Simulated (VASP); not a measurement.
Here is the system:

```
CELL_PARAMETERS angstrom
      1.54194    -2.74072     0.00000
      1.54194     2.74072     0.00000
      0.00000     0.00000     3.48581
ATOMIC_POSITIONS crystal
  Zr 0.00000 0.00000 0.00000
  B  0.33333 0.66667 0.50000
  B  0.69583 0.36250 0.50000
```

Level of theory: PBE GGA, VASP's PBE PAW potentials (set 64) (plane waves; VASP 6.6.1). Numerical set-up: 520 eV cut-off, 10×10×8 Γ-centred mesh, first-order Methfessel-Paxton smearing of 0.10 eV, potentials Zr_sv B.

Which forces act on the atoms, in eV/Å?

```
atom      Fx      Fy     Fz
----  ------  ------  -----
Zr1    0.682   0.038  0.000
B2     0.954  -0.114  0.000
B3    -1.636   0.076  0.000
```

Give the stress tensor in GPa (positive for a compressed cell).

```
21.06   0.18   0.00
 0.18   6.01   0.00
 0.00   0.00  12.42
```
The pressure is its mean diagonal, 13.17 GPa.

The compound is ZrB2 in the AlB2 type structure. The cell was not relaxed at this level, atoms are displaced from their ideal sites.
